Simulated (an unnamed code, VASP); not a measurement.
# PtS2: VASP beside the unnamed code, part 2 of 3

Aim: how closely do two programs agree when they are given the same cell, functional and k mesh? The cell is taken from a series of runs on this material, whose earlier steps may have relaxed, scaled, displaced or heated it; both programs get it as it stands.

VASP 6.6.1 and the unnamed code.

So far: Set-up; the unnamed code: zone-centre phonons, PBEsol, pair 1.

### 3. VASP: zone-centre phonons, PBEsol, pair 1

Level of this step: PBEsol; plane waves and PAW (Pt, S) (VASP).

The same cell, functional and mesh now go to VASP, with its own data sets.

Lines of VASP's logs that name or quote its potential files are left out.

INCAR

```
SYSTEM = PtS2
PREC = Accurate
ENCUT = 500
EDIFF = 1E-08
NELM = 120
ISMEAR = 0
SIGMA = 0.01
LREAL = .FALSE.
ALGO = Normal
GGA = PS
NBANDS = 17
LASPH = .TRUE.
LORBIT = 11
LWAVE = .FALSE.
LCHARG = .FALSE.
ISIF = 2
IBRION = 8
GGA_COMPAT = .FALSE.
EFERMI = MIDGAP
NELMDL = -8
KPAR = 2
```

POSCAR

```
PtS2
1.0
    3.5358486852      0.0000000000      0.0000000000
   -1.7679243426      2.9702707416      0.0000000000
    0.0000000000      0.0000000000     29.5040000000
Pt S
1 2
Direct
    0.0000000000      0.0000000000      0.3389370933
    0.3369612456      0.6739224912      0.3812561067
    0.6630387544      0.3260775088      0.2966180799
```

KPOINTS

```
Automatic mesh
0
Gamma
9 9 1
0 0 0
```

The projector-augmented-wave data sets are Pt and S (PBE family, release 64).

Run with:

```sh
> mpirun -np 2 vasp_std
```

Numbers of over 12 decimals in the logs are rounded to 6 here.

The program printed:

```text
[banner, memory and clock lines left out]
running    2 mpi-ranks, on    1 nodes
 distrk:  each k-point on    1 cores,    2 groups
 distr:  one band on    1 cores,    1 groups

 POSCAR found type information on POSCAR PtS
 POSCAR found :  2 types and       3 ions
|                                                                             |
|               ----> ADVICE to this user running VASP <----                  |
|                                                                             |
|     You enforced a specific xc type in the INCAR file but a different       |
|     [... a line on the potential file left out ...]
|     I HOPE YOU KNOW WHAT YOU ARE DOING!                                     |
|                                                                             |

 LDA part: xc-table for (Slater+PW92), standard interpolation
 POSCAR, INCAR and KPOINTS ok, starting setup
 FFT: planning ... GRIDC
 FFT: planning ... GRID_SOFT
 FFT: planning ... GRID
 WAVECAR not read
 entering main loop
       N       E                     dE             d eps       ncg     rms          rms(c)
DAV:   1     0.175518740679E+03    0.17552E+03   -0.68471E+03   850   0.881E+02
DAV:   2     0.113397907297E+01   -0.17438E+03   -0.16364E+03  1420   0.170E+02
DAV:   3    -0.179504531581E+02   -0.19084E+02   -0.18982E+02  1106   0.709E+01
DAV:   4    -0.182793991869E+02   -0.32895E+00   -0.32856E+00  1217   0.112E+01
DAV:   5    -0.182851960877E+02   -0.57969E-02   -0.57960E-02  1197   0.141E+00
DAV:   6    -0.182854302512E+02   -0.23416E-03   -0.23416E-03  1327   0.260E-01
DAV:   7    -0.182854355089E+02   -0.52577E-05   -0.52578E-05  1216   0.308E-02
DAV:   8    -0.182854358097E+02   -0.30080E-06   -0.30076E-06  1345   0.645E-03    0.191E+01
DAV:   9    -0.171391115266E+02    0.11463E+01   -0.70710E+00  1013   0.248E+01    0.116E+01
DAV:  10    -0.170045447193E+02    0.13457E+00   -0.19655E+00   951   0.141E+01    0.439E+00
DAV:  11    -0.169169761637E+02    0.87569E-01   -0.17503E-01  1016   0.443E+00    0.985E-01
DAV:  12    -0.169129361103E+02    0.40401E-02   -0.37831E-02  1139   0.159E+00    0.289E-01
DAV:  13    -0.169131253021E+02   -0.18919E-03   -0.19771E-03  1082   0.309E-01    0.361E-01
DAV:  14    -0.169133044902E+02   -0.17919E-03   -0.11007E-03  1087   0.307E-01    0.390E-01
[...]
DAV:  24    -0.169132189995E+02    0.87216E-05   -0.59080E-06  1156   0.121E-02    0.783E-02
DAV:  25    -0.169132151780E+02    0.38216E-05   -0.56669E-06  1025   0.117E-02    0.453E-02
DAV:  26    -0.169132149359E+02    0.24212E-06   -0.33736E-06  1033   0.888E-03    0.208E-02
DAV:  27    -0.169132158641E+02   -0.92827E-06   -0.98531E-07  1084   0.464E-03    0.805E-03
DAV:  28    -0.169132166613E+02   -0.79715E-06   -0.19245E-07  1100   0.189E-03    0.310E-03
DAV:  29    -0.169132170460E+02   -0.38472E-06   -0.23309E-08   937   0.518E-04    0.241E-03
DAV:  30    -0.169132172324E+02   -0.18636E-06   -0.16601E-08   878   0.520E-04    0.188E-03
DAV:  31    -0.169132172355E+02   -0.31496E-08   -0.19052E-08   923   0.619E-04
   1 F= -.16913217E+02 E0= -.16913217E+02  d E =0.000000E+00
 Linear response reoptimize wavefunctions to high precision
DAV:   1    -0.169132172513E+02   -0.15755E-07   -0.13687E-09   971   0.235E-04
DAV:   2    -0.169132172513E+02   -0.29104E-10   -0.21368E-11   863   0.906E-05
 Linear response DOF=           6
 Linear response progress:
  Degree of freedom:   1/  6
       N       E                     dE             d eps       ncg     rms          rms(c)
RMM:   1    -0.251960117287E+00   -0.25196E+00   -0.25087E-01  1549   0.337E+00
RMM:   2    -0.242190767434E+00    0.97693E-02   -0.88079E-03  1347   0.571E-01    0.248E-01
RMM:   3    -0.241824921560E+00    0.36585E-03   -0.65209E-04  1322   0.153E-01    0.149E-01
RMM:   4    -0.242382200531E+00   -0.55728E-03   -0.10622E-03  1380   0.177E-01    0.276E-02
RMM:   5    -0.242342633838E+00    0.39567E-04   -0.94902E-05  1395   0.609E-02    0.102E-02
RMM:   6    -0.242367710856E+00   -0.25077E-04   -0.37651E-06  1457   0.129E-02    0.183E-03
[...]
RMM:   8    -0.242343315069E+00    0.10837E-04   -0.99521E-08  1483   0.192E-03    0.154E-04
RMM:   9    -0.242341904398E+00    0.14107E-05    0.14959E-08  1534   0.485E-04    0.102E-04
RMM:  10    -0.242342172291E+00   -0.26789E-06    0.52036E-08  1535   0.143E-04    0.562E-05
RMM:  11    -0.242342480203E+00   -0.30791E-06    0.10202E-08  1571   0.520E-05    0.309E-05
RMM:  12    -0.242342815740E+00   -0.33554E-06   -0.29354E-08  1496   0.568E-05    0.325E-06
RMM:  13    -0.242342878230E+00   -0.62490E-07   -0.66073E-08  1619   0.208E-05    0.393E-06
RMM:  14    -0.242342847157E+00    0.31073E-07   -0.80454E-09  1540   0.120E-05    0.158E-06
RMM:  15    -0.242342840726E+00    0.64304E-08   -0.75823E-10  1547   0.112E-05    0.269E-07
 first order change of Fermi-energy   0.97110E-03
 force on displaced ion       1 direction 1 : -18.811   0.000   0.000
 Linear response progress:
  Degree of freedom:   2/  6
       N       E                     dE             d eps       ncg     rms          rms(c)
RMM:   1    -0.250538078693E+00   -0.25054E+00   -0.24112E-01  1575   0.338E+00
RMM:   2    -0.241881237350E+00    0.86568E-02   -0.85276E-03  1362   0.564E-01    0.248E-01
RMM:   3    -0.241507080270E+00    0.37416E-03   -0.68213E-04  1337   0.156E-01    0.149E-01
[...]
RMM:   7    -0.290127032851E+00    0.18047E-04   -0.93102E-06  1520   0.163E-02    0.294E-03
RMM:   8    -0.290110255663E+00    0.16777E-04   -0.80153E-07  1507   0.527E-03    0.113E-03
RMM:   9    -0.290104809868E+00    0.54458E-05   -0.88855E-08  1527   0.150E-03    0.313E-04
RMM:  10    -0.290105647545E+00   -0.83768E-06    0.56502E-09  1548   0.343E-04    0.251E-04
RMM:  11    -0.290106064770E+00   -0.41722E-06    0.45095E-08  1512   0.424E-04    0.125E-04
RMM:  12    -0.290105982100E+00    0.82670E-07    0.24589E-07  1613   0.237E-04    0.102E-04
RMM:  13    -0.290105596500E+00    0.38560E-06   -0.53154E-08  1610   0.316E-04    0.381E-05
RMM:  14    -0.290105906407E+00   -0.30991E-06   -0.23306E-07  1614   0.889E-05    0.186E-05
RMM:  15    -0.290105881299E+00    0.25109E-07   -0.25719E-07  1584   0.626E-05    0.110E-05
RMM:  16    -0.290105851842E+00    0.29457E-07   -0.47180E-08  1597   0.288E-05    0.927E-06
RMM:  17    -0.290105880155E+00   -0.28313E-07   -0.22251E-08  1582   0.190E-05    0.635E-06
RMM:  18    -0.290105857390E+00    0.22765E-07   -0.34848E-08  1592   0.176E-05    0.427E-06
RMM:  19    -0.290105837389E+00    0.20002E-07   -0.24158E-08  1564   0.116E-05    0.359E-06
RMM:  20    -0.290105853098E+00   -0.15709E-07   -0.12447E-08  1556   0.111E-05    0.823E-07
RMM:  21    -0.290105859628E+00   -0.65309E-08   -0.11163E-08  1533   0.103E-05    0.637E-07
 first order change of Fermi-energy   0.90997E-05
 force on displaced ion       1 direction 3 :   0.000  -0.074 -18.842
 Linear response progress:
  Degree of freedom:   4/  6
       N       E                     dE             d eps       ncg     rms          rms(c)
RMM:   1    -0.986275033003E-01   -0.98628E-01    0.18774E-02  3392   0.206E+00
RMM:   2    -0.967891146329E-01    0.18384E-02   -0.28588E-03  2316   0.330E-01    0.159E-01
RMM:   3    -0.968896584870E-01   -0.10054E-03   -0.11930E-04  2277   0.698E-02    0.868E-02
RMM:   4    -0.970714644846E-01   -0.18181E-03   -0.47177E-05  2426   0.406E-02    0.111E-02
RMM:   5    -0.970447580683E-01    0.26706E-04   -0.11352E-06  2497   0.896E-03    0.444E-03
RMM:   6    -0.970243043352E-01    0.20454E-04   -0.31298E-07  2503   0.327E-03    0.137E-03
RMM:   7    -0.970316306996E-01   -0.73264E-05   -0.90538E-08  2488   0.119E-03    0.302E-04
RMM:   8    -0.970319711695E-01   -0.34047E-06    0.23993E-08  2539   0.319E-04    0.902E-05
RMM:   9    -0.970318499276E-01    0.12124E-06    0.72752E-08  2553   0.965E-05    0.480E-05
RMM:  10    -0.970318123209E-01    0.37607E-07    0.60572E-08  2471   0.892E-05    0.101E-05
RMM:  11    -0.970318945093E-01   -0.82188E-07    0.28711E-08  2628   0.285E-05    0.654E-06
RMM:  12    -0.970319211621E-01   -0.26653E-07    0.93975E-08  2544   0.205E-05    0.384E-06
RMM:  13    -0.970319369084E-01   -0.15746E-07    0.10559E-07  2465   0.209E-05    0.706E-07
RMM:  14    -0.970319376505E-01   -0.74214E-09    0.93146E-08  2516   0.177E-05    0.462E-07
 first order change of Fermi-energy  -0.64691E-03
 force on displaced ion       2 direction 1 :  -9.973   0.003   0.000
 Linear response progress:
  Degree of freedom:   5/  6
       N       E                     dE             d eps       ncg     rms          rms(c)
RMM:   1    -0.979773816458E-01   -0.97977E-01    0.15452E-02  2063   0.205E+00
RMM:   2    -0.960879193249E-01    0.18895E-02   -0.28603E-03  1411   0.329E-01    0.156E-01
RMM:   3    -0.961809584901E-01   -0.93039E-04   -0.11824E-04  1405   0.685E-02    0.852E-02
RMM:   4    -0.963538782801E-01   -0.17292E-03   -0.50211E-05  1481   0.394E-02    0.123E-02
RMM:   5    -0.963400467722E-01    0.13832E-04   -0.51970E-06  1547   0.112E-02    0.630E-03
RMM:   6    -0.963187279483E-01    0.21319E-04   -0.11869E-06  1526   0.542E-03    0.234E-03
RMM:   7    -0.963134036914E-01    0.53243E-05   -0.29376E-08  1550   0.155E-03    0.848E-04
RMM:   8    -0.963192872658E-01   -0.58836E-05   -0.25180E-08  1506   0.923E-04    0.175E-04
RMM:   9    -0.963192688724E-01    0.18393E-07   -0.60326E-09  1562   0.225E-04    0.801E-05
RMM:  10    -0.963190443152E-01    0.22456E-06   -0.89258E-09  1559   0.743E-05    0.411E-05
RMM:  11    -0.963190088397E-01    0.35475E-07   -0.29047E-08  1524   0.711E-05    0.947E-06
RMM:  12    -0.963190885131E-01   -0.79673E-07   -0.11529E-07  1607   0.254E-05    0.614E-06
RMM:  13    -0.963191105074E-01   -0.21994E-07    0.10602E-08  1512   0.239E-05    0.203E-06
RMM:  14    -0.963191205222E-01   -0.10015E-07    0.76750E-08  1587   0.179E-05    0.171E-06
RMM:  15    -0.963191112558E-01    0.92664E-08    0.11899E-08  1559   0.180E-05    0.960E-07
 first order change of Fermi-energy   0.52958E+00
 force on displaced ion       2 direction 2 :   0.000 -10.411  -0.082
 Linear response progress:
  Degree of freedom:   6/  6
       N       E                     dE             d eps       ncg     rms          rms(c)
RMM:   1    -0.147338436835E+00   -0.14734E+00   -0.14948E-03  2013   0.200E+00
RMM:   2    -0.144020748436E+00    0.33177E-02   -0.27535E-03  1414   0.337E-01    0.265E-01
RMM:   3    -0.143800580311E+00    0.22017E-03   -0.29973E-04  1512   0.925E-02    0.158E-01
RMM:   4    -0.143771257934E+00    0.29322E-04   -0.18618E-04  1534   0.717E-02    0.448E-02
RMM:   5    -0.143772329280E+00   -0.10713E-05   -0.70966E-05  1534   0.400E-02    0.139E-02
RMM:   6    -0.143788124076E+00   -0.15795E-04   -0.36289E-06  1518   0.105E-02    0.591E-03
RMM:   7    -0.143793247363E+00   -0.51233E-05   -0.52168E-07  1541   0.377E-03    0.226E-03
RMM:   8    -0.143796196845E+00   -0.29495E-05   -0.41592E-08  1539   0.156E-03    0.725E-04
RMM:   9    -0.143796578149E+00   -0.38130E-06   -0.33397E-08  1533   0.102E-03    0.371E-04
RMM:  10    -0.143798724370E+00   -0.21462E-05    0.18165E-09  1562   0.320E-04    0.193E-04
RMM:  11    -0.143803443292E+00   -0.47189E-05    0.13122E-08  1537   0.542E-04    0.112E-04
RMM:  12    -0.143803829909E+00   -0.38662E-06    0.30486E-07  1612   0.187E-04    0.747E-05
RMM:  13    -0.143804811698E+00   -0.98179E-06   -0.51201E-08  1592   0.237E-04    0.301E-05
RMM:  14    -0.143805018604E+00   -0.20691E-06   -0.54919E-07  1647   0.124E-04    0.312E-05
RMM:  15    -0.143805124649E+00   -0.10604E-06   -0.23828E-07  1627   0.625E-05    0.194E-05
RMM:  16    -0.143805146798E+00   -0.22149E-07   -0.41825E-08  1642   0.509E-05    0.629E-06
RMM:  17    -0.143805155831E+00   -0.90336E-08   -0.65191E-08  1639   0.290E-05    0.444E-06
 first order change of Fermi-energy  -0.26279E+00
 force on displaced ion       2 direction 3 :   0.000  -0.080 -11.583
 Linear response finished
```

From OUTCAR (step 3):

```text
ion  position               nearest neighbor table
   1  0.000  0.000  0.339-   3 2.36   2 2.36   3 2.37   3 2.37   2 2.37   2 2.37
   2  0.337  0.674  0.381-   1 2.36   1 2.37   1 2.37
   3  0.663  0.326  0.297-   1 2.36   1 2.37   1 2.37

  LATTYP: Found a base centered orthorhombic cell.
 ALAT       =     3.5358486852
 B/A-ratio  =     1.6800892833
 C/A-ratio  =     8.3442484752

 Subroutine GETGRP returns: Found  4 space group operations
 (whereof  2 operations were pure point group operations)

The static configuration has the point symmetry C_1h.
 The point group associated with its full space group is C_2h.

 Found     25 irreducible k-points:

   k-points           NKPTS =     25   k-points in BZ     NKDIM =     25   number of bands    NBANDS=     17

   dimension x,y,z NGX =    28 NGY =   28 NGZ =  216
   dimension x,y,z NGXF=    56 NGYF=   56 NGZF=  432

   ENCUT  =  500.0 eV  36.75 Ry    6.06 a.u.   6.45  6.30 53.79*2*pi/ulx,y,z

   NELECT =      22.0000    total number of electrons

 k-points in reciprocal lattice and weights: Automatic mesh
   0.00000000  0.00000000  0.00000000       0.012
   0.11111111 -0.00000000  0.00000000       0.049
   0.22222222 -0.00000000  0.00000000       0.049
   0.33333333 -0.00000000  0.00000000       0.049
   0.44444444 -0.00000000  0.00000000       0.049
   0.00000000  0.11111111  0.00000000       0.025
   0.11111111  0.11111111  0.00000000       0.049
   0.22222222  0.11111111  0.00000000       0.049
   0.33333333  0.11111111  0.00000000       0.049
[...]
0.00000000  0.44444444  0.00000000       0.025
   0.11111111  0.44444444  0.00000000       0.025

 average (electrostatic) potential at core
       1 -78.1938       2 -95.3472       3 -95.3472

  Total        0.3978254      1.6493603     -0.0884494      0.0000000     -0.0017244      0.0000000
  in kB        2.0569914      8.5281634     -0.4573355      0.0000000     -0.0089162      0.0000000
  external PRESSURE =       3.3759398 kB  Pullay stress =       0.0000000 kB

  energy-cutoff  :      500.00
  volume of cell :      309.86
      direct lattice vectors                 reciprocal lattice vectors
     3.535848685  0.000000000  0.000000000     0.282817532  0.168334823  0.000000000
    -1.767924343  2.970270742  0.000000000     0.000000000  0.336669646  0.000000000
     0.000000000  0.000000000 29.504000000     0.000000000  0.000000000  0.033893709

 POSITION                                       TOTAL-FORCE (eV/Angst)
 -----------------------------------------------------------------------------------
      0.00000      0.00000     10.00000         0.000000      0.000000      0.000000
      0.00000      2.00173     11.24858         0.000000     -0.000699     -0.023660
      1.76792      0.96854      8.75142         0.000000      0.000699      0.023660
 -----------------------------------------------------------------------------------
    total drift:                               -0.000000      0.000000     -0.000004

 Eigenvectors and eigenvalues of the dynamical matrix
 ----------------------------------------------------

   1 f  =   10.238402 THz    64.329780 2PiTHz  341.516345 cm-1    42.342611 meV
             X         Y         Z           dx          dy          dz
      0.000000  0.000000 10.000000     0.000000   -0.000000    0.000000
      0.000000  2.001732 11.248580    -0.000000   -0.029730   -0.706481
      1.767924  0.968538  8.751420    -0.000000    0.029730    0.706481

   2 f  =   10.036385 THz    63.060464 2PiTHz  334.777754 cm-1    41.507133 meV
             X         Y         Z           dx          dy          dz
      0.000000  0.000000 10.000000    -0.000000    0.495910    0.037621
      0.000000  2.001732 11.248580     0.000000   -0.611692   -0.046493
      1.767924  0.968538  8.751420     0.000000   -0.611692   -0.046493

   3 f  =    9.764736 THz    61.353648 2PiTHz  325.716546 cm-1    40.383687 meV
             X         Y         Z           dx          dy          dz
      0.000000  0.000000 10.000000     0.000000   -0.037761    0.496052
      0.000000  2.001732 11.248580    -0.000000    0.046436   -0.611635
      1.767924  0.968538  8.751420    -0.000000    0.046436   -0.611635

   4 f  =    9.757565 THz    61.308589 2PiTHz  325.477333 cm-1    40.354028 meV
             X         Y         Z           dx          dy          dz
      0.000000  0.000000 10.000000    -0.497516   -0.000000    0.000000
      0.000000  2.001732 11.248580     0.613383    0.000000   -0.000000
      1.767924  0.968538  8.751420     0.613383    0.000000   -0.000000

   5 f  =    9.103097 THz    57.196448 2PiTHz  303.646644 cm-1    37.647369 meV
             X         Y         Z           dx          dy          dz
      0.000000  0.000000 10.000000    -0.000000   -0.000000   -0.000000
      0.000000  2.001732 11.248580     0.000000   -0.706481    0.029730
      1.767924  0.968538  8.751420    -0.000000    0.706481   -0.029730

   6 f  =    8.965832 THz    56.333982 2PiTHz  299.067956 cm-1    37.079684 meV
             X         Y         Z           dx          dy          dz
      0.000000  0.000000 10.000000     0.000000    0.000000   -0.000000
      0.000000  2.001732 11.248580     0.707107    0.000000    0.000000
      1.767924  0.968538  8.751420    -0.707107   -0.000000    0.000000

   7 f/i=    0.001008 THz     0.006335 2PiTHz    0.033633 cm-1     0.004170 meV
             X         Y         Z           dx          dy          dz
      0.000000  0.000000 10.000000    -0.000000    0.495950    0.711803
      0.000000  2.001732 11.248580    -0.000000    0.200992    0.288596
      1.767924  0.968538  8.751420    -0.000000    0.200992    0.288596

   8 f/i=    0.001256 THz     0.007895 2PiTHz    0.041912 cm-1     0.005196 meV
             X         Y         Z           dx          dy          dz
      0.000000  0.000000 10.000000     0.867455    0.000000   -0.000000
      0.000000  2.001732 11.248580     0.351797    0.000000   -0.000000
      1.767924  0.968538  8.751420     0.351797    0.000000   -0.000000

   9 f/i=    0.001264 THz     0.007940 2PiTHz    0.042151 cm-1     0.005226 meV
             X         Y         Z           dx          dy          dz
      0.000000  0.000000 10.000000    -0.000000    0.711816   -0.495836
      0.000000  2.001732 11.248580    -0.000000    0.288580   -0.201132
      1.767924  0.968538  8.751420    -0.000000    0.288580   -0.201132

 ELASTIC MODULI CONTR FROM IONIC RELAXATION (kBar)
 Direction    XX          YY          ZZ          XY          YZ          ZX
 --------------------------------------------------------------------------------
 XX        -198.5537    -97.7721   -182.7566     -0.0000     91.4498      0.0000
 YY         -97.7721   -224.4522   -187.2196     -0.0000   -111.3695      0.0000
 ZZ        -182.7566   -187.2196   -221.8328     -0.0000     -2.0751      0.0000
 XY          -0.0000     -0.0000     -0.0000    -54.6133     -0.0000     92.4715
 YZ          91.4498   -111.3695     -2.0751     -0.0000   -180.8629      0.0000
 ZX           0.0000      0.0000      0.0000     92.4715      0.0000   -156.5733
 --------------------------------------------------------------------------------
```

### 4. Differences

Known differences besides the potentials themselves: fixed occupations in the unnamed code, narrow Gaussian smearing in VASP; the unnamed code cuts the interaction across the vacuum, VASP repeats the sheet without a dipole correction; the data sets hold 30 valence electrons in the unnamed code (on its PAW soft_1 files) and 22 in VASP; the cutoff is 420 eV in the unnamed code and 500 eV in VASP; the unnamed code makes its cores anew for this functional, VASP keeps those of its PBE data sets. Total energies have different zeros and are not compared.

Both answers:

```csv
quantity,unnamed code,VASP,difference
optical mode 1 (cm⁻¹),299.5,299.1,+0.14 %
optical mode 2 (cm⁻¹),304.1,303.6,+0.16 %
optical mode 3 (cm⁻¹),324.8,325.5,-0.22 %
optical mode 4 (cm⁻¹),325.1,325.7,-0.17 %
optical mode 5 (cm⁻¹),334.4,334.8,-0.12 %
optical mode 6 (cm⁻¹),341.5,341.5,-0.01 %
```

Modes are paired by rising frequency, not by their patterns, so a pair may set unlike modes beside each other; they are those without the splitting of longitudinal modes. Where the cell holds vacuum, a pressure given here is an average over it and none of the material.

(Continued in part 3 of 3.)

[Lines on the potential files, build, host, timing and source positions are cut from VASP's logs without a mark.]

[Logs are printed without paths, hosts, clocks, repeated set-up lines and the standing remarks that a program may print on its own settings, such as how far it seeks lower states.]

[Hosts, paths, dates, database ids (printed as entryN), source tags and the programs' standing remarks are cut or masked in the printed files.]

[VASP runs that did not converge can be left out without a line of their own.]
